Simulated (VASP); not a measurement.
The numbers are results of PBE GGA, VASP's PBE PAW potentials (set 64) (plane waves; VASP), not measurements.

VASP ran on this input.

File KPOINTS:
```
Automatic mesh
0
gamma
1 1 1
```

INCAR:
```
! general
SYSTEM  = Zn32Se31
PREC    = Normal
ENCUT   = 400
LREAL   = Auto
LASPH   = .TRUE.
ISYM    = 0

! electronic loop
EDIFF   = 1E-5
NELM    = 100
NELMIN  = 4
ALGO    = Fast
LMAXMIX = 4

! smearing
ISMEAR  = 0
SIGMA   = 0.05

! functional
GGA     = PE

! spin
ISPIN   = 2
MAGMOM  = 63*0.0317
NUPDOWN = 2

! ions
IBRION  = 2
NSW     = 60
ISIF    = 2
EDIFFG  = -0.03

! output
LWAVE   = .FALSE.
LCHARG  = .FALSE.
LORBIT  = 10
```

**POSCAR**
```
Zn32Se31
1.0
 11.4825331920   0.0000000000   0.0000000000
  0.0000000000  11.4825331920   0.0000000000
  0.0000000000   0.0000000000  11.4825331920
Zn Se
32 31
Direct
  0.5000000000   0.0000000000   0.0000000000
  0.7500000000   0.2500000000   0.0000000000
  0.7500000000   0.0000000000   0.2500000000
  0.0000000000   0.0000000000   0.0000000000
  0.2500000000   0.2500000000   0.0000000000
  0.5000000000   0.5000000000   0.0000000000
  0.7500000000   0.7500000000   0.0000000000
  0.2500000000   0.0000000000   0.2500000000
  0.4978580000   0.2462030000   0.2537670000
  0.7504110000   0.5041210000   0.2535040000
  0.5000000000   0.0000000000   0.5000000000
  0.7539310000   0.2542560000   0.4982490000
  0.7500000000   0.0000000000   0.7500000000
  0.0000000000   0.5000000000   0.0000000000
  0.2500000000   0.7500000000   0.0000000000
  0.0000000000   0.2500000000   0.2500000000
  0.2500000000   0.5000000000   0.2500000000
  0.5000000000   0.7500000000   0.2500000000
  0.0000000000   0.0000000000   0.5000000000
  0.2500000000   0.2500000000   0.5000000000
  0.5010700000   0.5041300000   0.5014600000
  0.7500000000   0.7500000000   0.5000000000
  0.2500000000   0.0000000000   0.7500000000
  0.5000000000   0.2500000000   0.7500000000
  0.7500000000   0.5000000000   0.7500000000
  0.0000000000   0.7500000000   0.2500000000
  0.0000000000   0.5000000000   0.5000000000
  0.2500000000   0.7500000000   0.5000000000
  0.0000000000   0.2500000000   0.7500000000
  0.2500000000   0.5000000000   0.7500000000
  0.5000000000   0.7500000000   0.7500000000
  0.0000000000   0.7500000000   0.7500000000
  0.6250000000   0.1250000000   0.1250000000
  0.8750000000   0.3750000000   0.1250000000
  0.8750000000   0.1250000000   0.3750000000
  0.1250000000   0.1250000000   0.1250000000
  0.3750000000   0.3750000000   0.1250000000
  0.6250000000   0.6250000000   0.1250000000
  0.8750000000   0.8750000000   0.1250000000
  0.3750000000   0.1250000000   0.3750000000
  0.8750000000   0.6250000000   0.3750000000
  0.6250000000   0.1250000000   0.6250000000
  0.8750000000   0.3750000000   0.6250000000
  0.8750000000   0.1250000000   0.8750000000
  0.1250000000   0.6250000000   0.1250000000
  0.3750000000   0.8750000000   0.1250000000
  0.1250000000   0.3750000000   0.3750000000
  0.3750000000   0.6250000000   0.3750000000
  0.6250000000   0.8750000000   0.3750000000
  0.1250000000   0.1250000000   0.6250000000
  0.3750000000   0.3750000000   0.6250000000
  0.6250000000   0.6250000000   0.6250000000
  0.8750000000   0.8750000000   0.6250000000
  0.3750000000   0.1250000000   0.8750000000
  0.6250000000   0.3750000000   0.8750000000
  0.8750000000   0.6250000000   0.8750000000
  0.1250000000   0.8750000000   0.3750000000
  0.1250000000   0.6250000000   0.6250000000
  0.3750000000   0.8750000000   0.6250000000
  0.1250000000   0.3750000000   0.8750000000
  0.3750000000   0.6250000000   0.8750000000
  0.6250000000   0.8750000000   0.8750000000
  0.1250000000   0.8750000000   0.8750000000
```

POTCAR, in this order: Zn Se (PBE.64 set). Program: vasp_gam.

The resulting files:

File OSZICAR:
```
...
RMM:   5    -0.183621931694E+03    0.30305E-04   -0.33239E-04  1372   0.342E-02    0.207E-02
RMM:   6    -0.183621935790E+03   -0.40962E-05   -0.56326E-05  1075   0.136E-02
  12 F= -.18362194E+03 E0= -.18362194E+03  d E =-.146404E-01  mag=     2.0000
       N       E                     dE             d eps       ncg     rms          rms(c)
DAV:   1    -0.183623726018E+03   -0.17943E-02   -0.41501E+00  1456   0.359E+00    0.290E-01
RMM:   2    -0.183626028847E+03   -0.23028E-02   -0.27019E-02  1372   0.319E-01    0.102E-01
RMM:   3    -0.183626323274E+03   -0.29443E-03   -0.36800E-03  1374   0.119E-01    0.813E-02
RMM:   4    -0.183626335671E+03   -0.12397E-04   -0.59500E-04  1394   0.570E-02    0.640E-02
RMM:   5    -0.183626318402E+03    0.17269E-04   -0.20641E-04  1372   0.268E-02    0.163E-02
RMM:   6    -0.183626320927E+03   -0.25253E-05   -0.33988E-05   941   0.106E-02
  13 F= -.18362632E+03 E0= -.18362632E+03  d E =-.190256E-01  mag=     2.0000
       N       E                     dE             d eps       ncg     rms          rms(c)
DAV:   1    -0.183626335785E+03   -0.17384E-04   -0.33279E-01  1504   0.102E+00    0.856E-02
RMM:   2    -0.183626530549E+03   -0.19476E-03   -0.22761E-03  1372   0.945E-02    0.303E-02
RMM:   3    -0.183626556282E+03   -0.25733E-04   -0.31242E-04  1374   0.350E-02    0.238E-02
RMM:   4    -0.183626558072E+03   -0.17903E-05   -0.52354E-05  1145   0.169E-02
  14 F= -.18362656E+03 E0= -.18362656E+03  d E =-.192627E-01  mag=     2.0000
       N       E                     dE             d eps       ncg     rms          rms(c)
DAV:   1    -0.183627666041E+03   -0.11098E-02   -0.15950E+00  1400   0.218E+00    0.261E-01
RMM:   2    -0.183629556690E+03   -0.18906E-02   -0.20746E-02  1372   0.247E-01    0.730E-02
RMM:   3    -0.183629785496E+03   -0.22881E-03   -0.26107E-03  1379   0.956E-02    0.634E-02
RMM:   4    -0.183629799836E+03   -0.14340E-04   -0.38640E-04  1397   0.427E-02    0.528E-02
RMM:   5    -0.183629791316E+03    0.85208E-05   -0.11497E-04  1215   0.208E-02    0.112E-02
RMM:   6    -0.183629793611E+03   -0.22959E-05   -0.18730E-05   853   0.802E-03
  15 F= -.18362979E+03 E0= -.18362979E+03  d E =-.323554E-02  mag=     2.0000
       N       E                     dE             d eps       ncg     rms          rms(c)
DAV:   1    -0.183629758104E+03    0.33212E-04   -0.39758E-01  1456   0.109E+00    0.132E-01
RMM:   2    -0.183630246587E+03   -0.48848E-03   -0.53600E-03  1372   0.128E-01    0.378E-02
RMM:   3    -0.183630306082E+03   -0.59494E-04   -0.67541E-04  1378   0.489E-02    0.329E-02
RMM:   4    -0.183630310487E+03   -0.44051E-05   -0.10251E-04  1266   0.220E-02    0.280E-02
RMM:   5    -0.183630308562E+03    0.19244E-05   -0.32483E-05  1008   0.111E-02
  16 F= -.18363031E+03 E0= -.18363031E+03  d E =-.375049E-02  mag=     2.0000
       N       E                     dE             d eps       ncg     rms          rms(c)
DAV:   1    -0.183631259972E+03   -0.94949E-03   -0.99631E-01  1408   0.168E+00    0.107E-01
RMM:   2    -0.183631630333E+03   -0.37036E-03   -0.42840E-03  1372   0.131E-01    0.442E-02
RMM:   3    -0.183631675730E+03   -0.45397E-04   -0.62066E-04  1372   0.495E-02    0.316E-02
RMM:   4    -0.183631678198E+03   -0.24681E-05   -0.10661E-04  1302   0.231E-02    0.270E-02
RMM:   5    -0.183631675867E+03    0.23313E-05   -0.41935E-05  1037   0.113E-02
  17 F= -.18363168E+03 E0= -.18363168E+03  d E =-.136730E-02  mag=     2.0000
       N       E                     dE             d eps       ncg     rms          rms(c)
DAV:   1    -0.183631883675E+03   -0.20548E-03   -0.23164E-01  1472   0.808E-01    0.552E-02
RMM:   2    -0.183631971798E+03   -0.88123E-04   -0.10348E-03  1372   0.644E-02    0.230E-02
RMM:   3    -0.183631983885E+03   -0.12087E-04   -0.15641E-04  1349   0.247E-02    0.151E-02
RMM:   4    -0.183631984844E+03   -0.95903E-06   -0.27275E-05   889   0.117E-02
  18 F= -.18363198E+03 E0= -.18363198E+03  d E =-.167628E-02  mag=     2.0000
       N       E                     dE             d eps       ncg     rms          rms(c)
DAV:   1    -0.183631542919E+03    0.44097E-03   -0.92585E-01  1408   0.162E+00    0.104E-01
RMM:   2    -0.183631881865E+03   -0.33895E-03   -0.39696E-03  1372   0.127E-01    0.436E-02
RMM:   3    -0.183631923793E+03   -0.41928E-04   -0.58127E-04  1372   0.479E-02    0.304E-02
RMM:   4    -0.183631926216E+03   -0.24224E-05   -0.10150E-04  1302   0.228E-02    0.257E-02
RMM:   5    -0.183631924321E+03    0.18950E-05   -0.39422E-05  1035   0.109E-02
  19 F= -.18363192E+03 E0= -.18363192E+03  d E =-.161576E-02  mag=     2.0000
       N       E                     dE             d eps       ncg     rms          rms(c)
DAV:   1    -0.183631913712E+03    0.12504E-04   -0.40840E-01  1400   0.107E+00    0.659E-02
RMM:   2    -0.183632060769E+03   -0.14706E-03   -0.17095E-03  1372   0.832E-02    0.277E-02
RMM:   3    -0.183632075786E+03   -0.15017E-04   -0.24173E-04  1372   0.311E-02    0.204E-02
RMM:   4    -0.183632075871E+03   -0.85201E-07   -0.41120E-05   987   0.142E-02
  20 F= -.18363208E+03 E0= -.18363208E+03  d E =-.176731E-02  mag=     2.0000
       N       E                     dE             d eps       ncg     rms          rms(c)
DAV:   1    -0.183631919366E+03    0.15642E-03   -0.20761E-01  1416   0.765E-01    0.471E-02
RMM:   2    -0.183632000312E+03   -0.80946E-04   -0.90164E-04  1372   0.601E-02    0.193E-02
RMM:   3    -0.183632009753E+03   -0.94410E-05   -0.12455E-04  1327   0.226E-02    0.146E-02
RMM:   4    -0.183632010173E+03   -0.41982E-06   -0.20859E-05   851   0.102E-02
  21 F= -.18363201E+03 E0= -.18363201E+03  d E =-.170161E-02  mag=     2.0000
       N       E                     dE             d eps       ncg     rms          rms(c)
DAV:   1    -0.183632037371E+03   -0.27618E-04   -0.94836E-02  1408   0.517E-01    0.316E-02
RMM:   2    -0.183632074083E+03   -0.36711E-04   -0.41409E-04  1372   0.407E-02    0.129E-02
RMM:   3    -0.183632077670E+03   -0.35866E-05   -0.57337E-05  1121   0.152E-02    0.101E-02
RMM:   4    -0.183632077697E+03   -0.26972E-07   -0.94746E-06   801   0.704E-03
  22 F= -.18363208E+03 E0= -.18363208E+03  d E =-.176913E-02  mag=     2.0000
       N       E                     dE             d eps       ncg     rms          rms(c)
DAV:   1    -0.183632443430E+03   -0.36576E-03   -0.14239E+00  1394   0.176E+00    0.108E-01
RMM:   2    -0.183632938033E+03   -0.49460E-03   -0.50890E-03  1372   0.136E-01    0.553E-02
RMM:   3    -0.183632998180E+03   -0.60148E-04   -0.70436E-04  1373   0.504E-02    0.308E-02
RMM:   4    -0.183633004268E+03   -0.60873E-05   -0.12607E-04  1218   0.234E-02    0.282E-02
RMM:   5    -0.183633004936E+03   -0.66816E-06   -0.37650E-05   992   0.114E-02
  23 F= -.18363300E+03 E0= -.18363300E+03  d E =-.927239E-03  mag=     2.0000
       N       E                     dE             d eps       ncg     rms          rms(c)
DAV:   1    -0.183633082270E+03   -0.78002E-04   -0.20213E-01  1440   0.661E-01    0.427E-02
RMM:   2    -0.183633154587E+03   -0.72317E-04   -0.74077E-04  1372   0.522E-02    0.229E-02
RMM:   3    -0.183633164330E+03   -0.97432E-05   -0.10754E-04  1208   0.196E-02    0.119E-02
RMM:   4    -0.183633165763E+03   -0.14330E-05   -0.20109E-05   854   0.940E-03
  24 F= -.18363317E+03 E0= -.18363317E+03  d E =-.108807E-02  mag=     2.0000
       N       E                     dE             d eps       ncg     rms          rms(c)
DAV:   1    -0.183633661881E+03   -0.49755E-03   -0.12912E+00  1408   0.178E+00    0.107E-01
RMM:   2    -0.183634110745E+03   -0.44886E-03   -0.47190E-03  1372   0.136E-01    0.499E-02
RMM:   3    -0.183634169609E+03   -0.58864E-04   -0.68180E-04  1378   0.509E-02    0.294E-02
RMM:   4    -0.183634175577E+03   -0.59681E-05   -0.12005E-04  1287   0.236E-02    0.253E-02
RMM:   5    -0.183634176102E+03   -0.52504E-06   -0.34471E-05   964   0.111E-02
  25 F= -.18363418E+03 E0= -.18363418E+03  d E =-.101034E-02  mag=     2.0000
```

OUTCAR:
```
------------------------ aborting loop because EDIFF is reached ----------------------------------------
  FORCE on cell =-STRESS in cart. coord.  units (eV):
  Direction    XX          YY          ZZ          XY          YZ          ZX
  --------------------------------------------------------------------------------------
  Total        6.6241802      6.6250085      6.6242474      0.0421925      0.0939723      0.0275381
  in kB        7.0101868      7.0110634      7.0102579      0.0446512      0.0994483      0.0291429
  external PRESSURE =       7.0105027 kB  Pullay stress =       0.0000000 kB
  volume of cell :     1513.96
      direct lattice vectors                 reciprocal lattice vectors
    11.482533192  0.000000000  0.000000000     0.087088797  0.000000000  0.000000000
     0.000000000 11.482533192  0.000000000     0.000000000  0.087088797  0.000000000
     0.000000000  0.000000000 11.482533192     0.000000000  0.000000000  0.087088797
  FREE ENERGIE OF THE ION-ELECTRON SYSTEM (eV)
  ---------------------------------------------------
  free  energy   TOTEN  =      -183.6341761022 eV

  energy  without entropy=     -183.6341761022  energy(sigma->0) =     -183.63417610

 total charge

# of ion       s       p       d       tot
------------------------------------------
    1        0.524   0.418   9.782  10.724
    2        0.530   0.419   9.782  10.732
    3        0.530   0.420   9.782  10.733
    4        0.526   0.417   9.782  10.726
    5        0.524   0.418   9.782  10.724
    6        0.530   0.419   9.782  10.732
    7        0.524   0.418   9.782  10.724
    8        0.524   0.418   9.782  10.724
    9        0.554   0.391   9.774  10.719
   10        0.553   0.388   9.774  10.715
   11        0.530   0.420   9.782  10.732
   12        0.552   0.386   9.774  10.712
   13        0.524   0.418   9.782  10.724
   14        0.524   0.418   9.782  10.724
   15        0.527   0.417   9.782  10.726
   16        0.530   0.420   9.782  10.732
   17        0.530   0.419   9.782  10.732
   18        0.530   0.420   9.782  10.732
   19        0.524   0.418   9.782  10.724
   20        0.531   0.419   9.782  10.732
   21        0.554   0.392   9.774  10.720
   22        0.531   0.420   9.782  10.733
   23        0.527   0.417   9.782  10.726
   24        0.530   0.420   9.782  10.732
   25        0.530   0.420   9.782  10.732
   26        0.524   0.418   9.782  10.724
   27        0.530   0.420   9.782  10.733
   28        0.524   0.418   9.782  10.724
   29        0.524   0.418   9.782  10.724
   30        0.524   0.418   9.782  10.724
   31        0.524   0.418   9.782  10.724
   32        0.527   0.417   9.782  10.726
   33        1.440   2.413   0.028   3.882
   34        1.440   2.413   0.028   3.881
   35        1.440   2.413   0.028   3.880
   36        1.438   2.418   0.026   3.882
   37        1.440   2.413   0.028   3.881
   38        1.440   2.413   0.028   3.880
   39        1.438   2.418   0.026   3.882
   40        1.440   2.413   0.028   3.881
   41        1.440   2.413   0.028   3.881
   42        1.440   2.412   0.028   3.880
   43        1.440   2.413   0.028   3.881
   44        1.438   2.418   0.026   3.882
   45        1.438   2.418   0.026   3.882
   46        1.438   2.418   0.026   3.883
   47        1.442   2.421   0.027   3.890
   48        1.440   2.413   0.028   3.881
   49        1.442   2.421   0.027   3.890
   50        1.438   2.418   0.026   3.882
   51        1.440   2.413   0.028   3.881
   52        1.440   2.413   0.028   3.882
   53        1.438   2.418   0.026   3.883
   54        1.438   2.418   0.026   3.882
   55        1.442   2.421   0.027   3.890
   56        1.438   2.418   0.026   3.883
   57        1.441   2.410   0.026   3.877
   58        1.438   2.418   0.026   3.883
   59        1.438   2.418   0.026   3.882
   60        1.441   2.410   0.026   3.877
   61        1.438   2.418   0.026   3.882
   62        1.441   2.410   0.026   3.877
   63        1.441   2.418   0.026   3.885
--------------------------------------------------
tot         61.593  88.155 313.843 463.591

 magnetization (x)

# of ion       s       p       d       tot
------------------------------------------
    1        0.011   0.002   0.000   0.013
    2        0.018   0.001  -0.001   0.018
    3        0.018   0.001  -0.001   0.018
    4        0.014   0.001  -0.001   0.014
    5        0.011   0.002   0.000   0.013
    6        0.018   0.001  -0.001   0.018
    7        0.011   0.002   0.000   0.013
    8        0.011   0.002   0.000   0.013
    9        0.016   0.024  -0.001   0.039
   10        0.018   0.026  -0.001   0.043
   11        0.018   0.001  -0.001   0.018
   12        0.019   0.027  -0.001   0.045
   13        0.011   0.002   0.000   0.013
   14        0.011   0.002   0.000   0.013
   15        0.015   0.001  -0.001   0.015
   16        0.018   0.001  -0.001   0.018
   17        0.018   0.001  -0.001   0.018
   18        0.018   0.001  -0.001   0.018
...
```
(Selected blocks of OUTCAR.)

### CONTCAR
```
Zn32Se31
   1.00000000000000
    11.4825331920000000    0.0000000000000000    0.0000000000000000
     0.0000000000000000   11.4825331920000000    0.0000000000000000
     0.0000000000000000    0.0000000000000000   11.4825331920000000
  Zn              Se
    32    31
Direct
     0.4993010468296606    0.9996034910726023    0.9996131758965253
     0.7498869176720031    0.2505159251830821    0.9985656026476897
     0.7499403722307773    0.9985861730116218    0.2505139871449847
     0.0005070350094249    0.9997813272780369    0.9997729190831440
     0.2496042723339317    0.2493285385974090    0.9996438132251787
     0.5004940481652572    0.4999276242880342    0.9985381666629599
     0.7508707156306758    0.7504363654202045    0.9997877686220569
     0.2496147882506223    0.9996410810271057    0.2493596379229422
     0.4849551024945134    0.2346757929854072    0.2348636668366742
     0.7640462661207502    0.5138038463915607    0.2367527403009107
     0.5005254060214457    0.9985348786482188    0.4999522700014926
     0.7630014265813008    0.2375549127704920    0.5128793564443302
     0.7509019575232122    0.9997627120178365    0.7503934095465605
     0.0004372186938960    0.5009167916504125    0.9997578550518355
     0.2497869909792230    0.7504790217803966    0.9997735261339378
     0.0015697723900700    0.2503603787153529    0.2504149262795255
     0.2484792681476328    0.4997857676934877    0.2504450017252106
     0.5005875600224644    0.7517748035329750    0.2503214069609400
     0.0003921460528293    0.9998113871557027    0.5008655949726101
     0.2483985222263431    0.2504904618574807    0.4998101097763030
     0.4846937498200519    0.5157969679334661    0.5157984014502939
     0.7498628402430425    0.7518498665051622    0.4997019856989242
     0.2497822860224715    0.9997816473589347    0.7504807633573534
     0.5006149936425243    0.2503135975049268    0.7517099386873340
     0.7499143381663733    0.4996445137728697    0.7518223803793547
     0.0004886057212435    0.7505273320244503    0.2493440740036280
     0.0017193177934448    0.4997469496225210    0.4998582253556620
     0.2496343657211551    0.7505176443031941    0.5008718254008543
     0.0004567392471389    0.2493439231534586    0.7504400164250660
     0.2496821681817517    0.5009191351534193    0.7504891618552191
     0.4993388349691153    0.7506300905029997    0.7505730019224056
     0.0004315774430064    0.7504674707013155    0.7504358942571571
     0.6264899875703845    0.1245814278089998    0.1246151227738500
     0.8754158018226110    0.3739168401098254    0.1248347284210784
     0.8753129608294438    0.1249061993359098    0.3739165434295669
     0.1250624821406312    0.1251654591027153    0.1251819394945209
     0.3747577293835456    0.3763970181813657    0.1247411022227272
     0.6239456514509040    0.6252725009849199    0.1249610771078587
     0.8750164186013657    0.8751434714837716    0.1251579332304786
     0.3747424516467615    0.1247061566862750    0.3765424934761906
     0.8754960705137056    0.6254667505754609    0.3765235312916192
     0.6239932732560234    0.1249088412317218    0.6253025549074632
     0.8753361861733182    0.3763483211650299    0.6253114272707606
     0.8750512210894220    0.1251523229727985    0.8751436222935959
     0.1251655346989091    0.6250640654868106    0.1251583975057124
     0.3751486292936301    0.8750576777141764    0.1251948054324332
     0.1250642749139923    0.3750926242727257    0.3750745318877953
     0.3747900224606431    0.6254936153224366    0.3737203527418987
     0.6250921901018924    0.8751566320528134    0.3751002204844540
     0.1251209611727287    0.1251363156095638    0.6250330318870141
     0.3747888746361585    0.3737564256147314    0.6254868849430133
     0.6266292631026802    0.6255862932117470    0.6255841183463851
     0.8750348477763569    0.8750804899376965    0.6250349233810183
     0.3751594199089470    0.1251613588978022    0.8750335130393446
     0.6250875625386165    0.3750954751493804    0.8751508713884151
     0.8750270312818007    0.6250774453979907    0.8750677447752802
     0.1250368649353150    0.8751064470389179    0.3751426473367812
     0.1250583293913750    0.6250496281471166    0.6250231671205307
     0.3751329174607712    0.8751411420820306    0.6250184531517166
     0.1250546300719085    0.3751503391812498    0.8750785271800656
     0.3751287916567315    0.6250492107651265    0.8751370804058155
     0.6251424928452642    0.8750970877723003    0.8750853376253456
     0.1250664769268106    0.8750819970924524    0.8750727114182120
```

OUTCAR:
```
 val. band max:        2.8564764207   @ k =   0.0000   0.0000   0.0000

 cond. band min:       2.1271428107   @ k =   0.0000   0.0000   0.0000


 Fermi energy:         3.1297544332

 spin component 1

 k-point     1 :       0.0000    0.0000    0.0000
  band No.  band energies     occupation
      1     -11.8467      1.00000
      2     -11.4519      1.00000
      3     -11.4491      1.00000
      4     -11.4446      1.00000
      5     -11.4088      1.00000
      6     -11.4085      1.00000
      7     -11.3347      1.00000
      8     -11.2355      1.00000
      9     -11.2345      1.00000
     10     -11.2338      1.00000
     11     -11.1828      1.00000
     12     -11.1798      1.00000
     13     -11.1772      1.00000
     14     -11.1386      1.00000
     15     -11.1374      1.00000
     16     -11.1362      1.00000
     17     -11.1185      1.00000
     18     -11.1179      1.00000
     19     -11.0730      1.00000
     20     -11.0711      1.00000
     21     -11.0710      1.00000
     22     -11.0702      1.00000
     23     -10.9843      1.00000
     24     -10.9349      1.00000
     25     -10.9344      1.00000
     26     -10.8710      1.00000
     27     -10.8696      1.00000
     28     -10.8682      1.00000
     29     -10.8233      1.00000
     30     -10.8231      1.00000
     31     -10.8127      1.00000
     32      -5.3597      1.00000
     33      -5.3566      1.00000
     34      -5.3519      1.00000
     35      -5.3465      1.00000
     36      -5.3400      1.00000
     37      -5.3352      1.00000
     38      -5.3232      1.00000
     39      -5.3208      1.00000
     40      -5.3118      1.00000
     41      -5.3084      1.00000
     42      -5.3059      1.00000
     43      -5.2948      1.00000
     44      -5.2657      1.00000
     45      -5.2627      1.00000
     46      -5.2554      1.00000
     47      -5.2533      1.00000
     48      -5.2456      1.00000
     49      -5.2314      1.00000
...
```

The supercell is sampled at Γ alone, which is coarse: total energies, pressure and levels can be off, energies of defects by several tenths of an eV.

The cell is a supercell with a defect, built from ZnSe (zinc blende): vac_Se, a neutral selenium vacancy. NUPDOWN = 2 holds it in a triplet, which is an excited state: the lowest empty spin-down level (2.13 eV) lies below the highest filled spin-up level (2.86 eV), so the "val. band max" stands above the "cond. band min". The energy and the relaxed structure are those of this triplet, not of the closed-shell singlet expected as the ground state.
